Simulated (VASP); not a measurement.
# Initial- and final-state core-level shifts of OsPd15

Which atoms of OsPd15 bind their core electrons more tightly, and does the hole change the order?

Method: PBE; plane waves and PAW (Pd, Os), in the first sound run; inputs show where later runs differ, in VASP 6.6.1.

Report form: the programs' logs are mostly left out.

## Step 1: The starting structure

Symmetry: C2/m, No. 12, monoclinic system. The conventional cell has a = 9.638 Å, b = 11.129 Å, c = 4.819 Å, α = 90.00°, β = 109.47°, γ = 90.00°. Pd has 11 Pd at 2.78 Å and 1 Os at 2.78 Å nearest. Nearest to Pd lie 12 Pd at 2.78 Å. Nearest to Pd lie 11 Pd at 2.78 Å and 1 Os at 2.78 Å. Nearest to Pd lie 12 Pd at 2.78 Å. It derives from Pd. Random alloy: site Pd, solute Os, share 0.0625, order random, lattice volume linear between typed atomic volumes. Farther neighbours are not listed.

As a file:

```cif
data_structure
_symmetry_space_group_name_H-M 'C2/m'
_symmetry_Int_Tables_number 12
_cell_length_a 9.6378
_cell_length_b 11.1287
_cell_length_c 4.8189
_cell_angle_alpha 90.000
_cell_angle_beta 109.471
_cell_angle_gamma 90.000
_cell_volume 487.30
loop_
_atom_site_label
_atom_site_type_symbol
_atom_site_symmetry_multiplicity
_atom_site_Wyckoff_symbol
_atom_site_fract_x
_atom_site_fract_y
_atom_site_fract_z
_atom_site_occupancy
Pd1 Pd 4 i 0.25000 0.00000 0.50000 1
Pd2 Pd 4 f 0.25000 0.75000 0.50000 1
Pd3 Pd 8 j 0.75000 0.12500 0.00000 1
Pd4 Pd 4 g 0.00000 0.25000 0.00000 1
Pd5 Pd 2 a 0.00000 0.00000 0.00000 1
Pd6 Pd 4 h 0.50000 0.37500 0.50000 1
Pd7 Pd 4 h 0.50000 0.12500 0.50000 1
Os1 Os 2 b 0.50000 0.00000 0.00000 1
```

## Step 2: Relaxation

The atoms are relaxed first inside the given cell, which is kept (ISIF = 0), since local probes depend on the positions.

The input, INCAR:

```
SYSTEM = OsPd15
PREC = Normal
ENCUT = 330
EDIFF = 1E-05
NELM = 100
ISMEAR = 0
SIGMA = 0.1
LREAL = Auto
ALGO = Fast
GGA = PE
NBANDS = 97
LASPH = .TRUE.
LWAVE = .FALSE.
LCHARG = .FALSE.
KPAR = 8
IBRION = 2
NSW = 50
ISIF = 0
EDIFFG = -0.05
```

The input, POSCAR:

```
OsPd15
1.0
   -7.8692044054      0.0000000000      0.0000000000
    5.9019033041     -5.9019033041      3.9346022027
    7.8692044054      7.8692044054      0.0000000000
Pd Os
15 1
Direct
    0.0000000000      0.5000000000      0.1250000000
    0.0000000000      0.5000000000      0.3750000000
    0.0000000000      0.5000000000      0.6250000000
    0.0000000000      0.5000000000      0.8750000000
    0.0000000000      0.0000000000      0.0000000000
    0.0000000000      0.0000000000      0.2500000000
    0.0000000000      0.0000000000      0.5000000000
    0.0000000000      0.0000000000      0.7500000000
    0.5000000000      0.5000000000      0.1250000000
    0.5000000000      0.5000000000      0.3750000000
    0.5000000000      0.5000000000      0.6250000000
    0.5000000000      0.0000000000      0.0000000000
    0.5000000000      0.0000000000      0.2500000000
    0.5000000000      0.0000000000      0.5000000000
    0.5000000000      0.0000000000      0.7500000000
    0.5000000000      0.5000000000      0.8750000000
```

The input, KPOINTS:

```
Automatic mesh
0
Gamma
7 5 7
0 0 0
```

PAW data sets: Pd and Os (PBE family, release 64).

On the command line:

```
$ mpirun -np 8 vasp_std
```

The job ended after 8.1 min (8 MPI ranks of Intel Xeon 6975P-C (Granite Rapids), shared host; peak memory 5.6 GiB).

The run keeps the 4 symmetry operations of its start, so it cannot find a distortion of lower symmetry.

Step by step:

```tsv
step	energy less that of the first step (eV)	largest force (eV/Å)
1	0.0000	0.5609
2	-0.0852	0.2463
3	-0.0989	0.0901
4	-0.0990	0.0957
5	-0.1018	0.0677
6	-0.1035	0.0635
7	-0.1051	0.0399
```

The atoms that moved most (Å):

```tsv
atom	dx	dy	dz	length
Pd1	0.040	-0.040	-0.018	0.059
Pd3	-0.040	0.040	0.018	0.059
Pd11	0.032	0.032	0.000	0.046
Pd9	-0.032	-0.032	0.000	0.046
Pd5	-0.009	0.034	-0.015	0.038
Pd8	0.009	-0.034	0.015	0.038
Pd6	-0.034	0.009	-0.015	0.038
Pd7	0.034	-0.009	0.015	0.038
```

The relaxed structure:

```
Pd Os
1.0
    -7.86920    0.00000    0.00000
     5.90190   -5.90190    3.93460
     7.86920    7.86920    0.00000
Pd Os
15 1
Direct
  0.98306 0.49542 0.11653
  0.00000 0.50000 0.37500
  0.01694 0.50458 0.63347
  0.00000 0.50000 0.87500
  0.99989 0.99627 0.00157
  0.99989 0.99627 0.24832
  0.00011 0.00373 0.50168
  0.00011 0.00373 0.74843
  0.50000 0.50000 0.12089
  0.50000 0.50000 0.37500
  0.50000 0.50000 0.62911
  0.50000 0.00000 0.00056
  0.50000 0.00000 0.25296
  0.50000 0.00000 0.49704
  0.50000 0.00000 0.74944
  0.50000 0.50000 0.87500
```

Numbers from this step:

```
free energy (TOTEN)     : -88.9196 eV
energy at zero smearing : -88.8452 eV
Fermi energy            : 9.277 eV
```

At PBE, with these data sets, the largest force is down to 0.040 eV/Å.

## Step 3: Initial state

The cell without a hole gives, with ICORELEVEL = 1, the Kohn-Sham core levels of the initial state.

The input, INCAR:

```
SYSTEM = OsPd15
PREC = Normal
ENCUT = 330
EDIFF = 1E-05
NELM = 120
ISMEAR = 0
SIGMA = 0.1
LREAL = Auto
ALGO = Fast
GGA = PE
NBANDS = 97
LASPH = .TRUE.
LORBIT = 11
LWAVE = .FALSE.
LCHARG = .FALSE.
KPAR = 8
ICORELEVEL = 1
ISIF = 0
```

The input, POSCAR:

```
OsPd15
1.0
   -7.8692044054      0.0000000000      0.0000000000
    5.9019033041     -5.9019033041      3.9346022027
    7.8692044054      7.8692044054      0.0000000000
Pd Os
15 1
Direct
    0.9830632845      0.4954179875      0.1165316422
    0.0000000000      0.5000000000      0.3750000000
    0.0169367155      0.5045820125      0.6334683578
    0.0000000000      0.5000000000      0.8750000000
    0.9998880031      0.9962661254      0.0015715853
    0.9998880031      0.9962661254      0.2483164178
    0.0001119969      0.0037338746      0.5016835822
    0.0001119969      0.0037338746      0.7484284147
    0.5000000000      0.5000000000      0.1208930059
    0.5000000000      0.5000000000      0.3750000000
    0.5000000000      0.5000000000      0.6291069941
    0.5000000000      0.0000000000      0.0005638081
    0.5000000000      0.0000000000      0.2529596269
    0.5000000000      0.0000000000      0.4970403731
    0.5000000000      0.0000000000      0.7494361919
    0.5000000000      0.5000000000      0.8750000000
```

The input, KPOINTS:

```
Automatic mesh
0
Gamma
8 5 8
0 0 0
```

On the command line:

```
$ mpirun -np 8 vasp_std
```

Elapsed: 3.1 min, on 8 MPI ranks; peak memory 6.3 GiB.

These are scalar-relativistic Kohn-Sham levels of the ground state, with no core hole, so they are not binding energies.

Numbers from this step:

```yaml
free_energy_toten: -88.9218 eV
energy_at_zero_smearing: -88.8480 eV
fermi_energy: 9.28 eV
```

The two shallowest core shells; atoms whose shallowest level rounds to another's at 0.01 eV are left out. Core levels, by row:

```tsv
atom	shell	level below the Fermi level (eV)
Pd1	4s	84.21
Pd1	4p	49.91
Pd2	4s	83.99
Pd2	4p	49.7
Pd5	4s	84.19
Pd5	4p	49.9
Pd9	4s	84.18
Pd9	4p	49.89
Pd10	4s	83.98
Pd10	4p	49.69
Pd13	4s	84.37
Pd13	4p	50.07
Os16	4f	47.71
Os16	5p	46
```

## Step 4: Core hole, atom Pd1

This step: final-state core hole with the electron kept at the Fermi level, PBE; plane waves and PAW (Pd, Pd, Os) (VASP 6.6.1).

A core electron of Pd1 (3d) is moved to the Fermi level; this atom comes first in POSCAR as a species of its own.

Edit INCAR of step 3 so:

```diff
@@ -12,3 +12,2 @@
 LASPH = .TRUE.
-LORBIT = 11
 LWAVE = .FALSE.
@@ -16,3 +15,7 @@
 KPAR = 8
-ICORELEVEL = 1
+ICORELEVEL = 2
+CLNT = 1
+CLN = 3
+CLL = 2
+CLZ = 1
 ISIF = 0
```

Edit POSCAR of step 3 so:

```diff
@@ -5,4 +5,4 @@
     7.8692044054      7.8692044054      0.0000000000
-Pd Os
-15 1
+Pd Pd Os
+1 14 1
 Direct
```

KPOINTS is that of step 3.

Potentials, in the order of the species: Pd, Pd and Os (PBE family, release 64).

On the command line:

```
$ mpirun -np 8 vasp_std
```

Wall time 2.9 min (8 MPI ranks); peak memory 6.3 GiB; 23 min of CPU time.

This run has no spin polarisation.

Numbers from this step:

| Property | Result |
| --- | --- |
| free energy (TOTEN) | -235.4052 eV |
| energy at zero smearing | -235.3384 eV |
| Fermi energy | 9.249 eV |

This is the reference for holes on Pd.

## Step 5: Core hole, atom Pd11

The same hole on the next atom.

INCAR is that of step 4.

Edit POSCAR of step 4 so:

```diff
@@ -8,2 +8,3 @@
 Direct
+    0.5000000000      0.5000000000      0.6291069941
     0.9830632845      0.4954179875      0.1165316422
@@ -18,3 +19,2 @@
     0.5000000000      0.5000000000      0.3750000000
-    0.5000000000      0.5000000000      0.6291069941
     0.5000000000      0.0000000000      0.0005638081
```

KPOINTS is that of step 4.

On the command line:

```
$ mpirun -np 8 vasp_std
```

It took 2.9 min on 8 MPI ranks; peak memory 6.3 GiB; 23 min of CPU time.

Against the hole on Pd1 the energy differs by +0.04 eV.

## Step 6: Core hole, atom Pd13

INCAR is that of step 5.

Edit POSCAR of step 5 so:

```diff
@@ -8,3 +8,3 @@
 Direct
-    0.5000000000      0.5000000000      0.6291069941
+    0.5000000000      0.0000000000      0.2529596269
     0.9830632845      0.4954179875      0.1165316422
@@ -19,4 +19,4 @@
     0.5000000000      0.5000000000      0.3750000000
+    0.5000000000      0.5000000000      0.6291069941
     0.5000000000      0.0000000000      0.0005638081
-    0.5000000000      0.0000000000      0.2529596269
     0.5000000000      0.0000000000      0.4970403731
```

KPOINTS is that of step 5.

On the command line:

```
$ mpirun -np 8 vasp_std
```

It took 2.8 min on 8 MPI ranks; peak memory 6.3 GiB.

Against the hole on Pd1 the energy differs by +0.18 eV.

## Step 7: Summary

This step: core-level shifts, PBE; plane waves and PAW (VASP 6.6.1).

No new run; the numbers come from the runs before.

A positive shift is a higher binding energy. Cost is wall time times ranks on a shared host. Core-level shifts:

```tsv
atom	region	shell	Kohn-Sham level below the Fermi level (eV)	initial-state shift (eV)	final-state shift (eV)	shifts are from	cost (core minutes)
Pd1		3d	324.8	0	0	Pd1	23.47
Pd11		3d	324.7	-0.0167	0.04346	Pd1	22.8
Pd13		3d	324.9	0.1842	0.1835	Pd1	22.53
```

## Step 8: Summary of results

| Property | Result |
| --- | --- |
| Pd11 3d, from Pd1 | initial state -0.02 eV, final state +0.04 eV |
| Pd13 3d, from Pd1 | initial state +0.18 eV, final state +0.18 eV |

**Reading.** Against Pd1, Pd11 is shifted by -0.02 eV in the initial state and by +0.04 eV with the hole; against Pd1, Pd13 is shifted by +0.18 eV in the initial state and by +0.18 eV with the hole (energies extrapolated to zero smearing). Only these atoms were given a hole, so other sites aren't ranked. The difference of the two pictures holds the screening of the hole, but also the cell's limits: holes repeat 4.8 Å apart, and the electron from the core stays in the cell. Cell size, mesh and smearing weren't varied between the hole runs. The other core electrons are frozen, spin-orbit splitting and multiplets are absent, and only shifts between atoms of one element are meaningful. Not tabulated here, as repeats of values shown or as unfit to read for their mesh, reference level or band range: core levels (core hole).

[Lines on the potential files, build, host, timing and source positions are cut from VASP's logs without a mark.]

[Logs are printed without paths, hosts, clocks, repeated set-up lines and the standing remarks that a program may print on its own settings, such as how far it seeks lower states.]

[Hosts, paths, dates, database ids (printed as entryN), source tags and the programs' standing remarks are cut or masked in the printed files.]
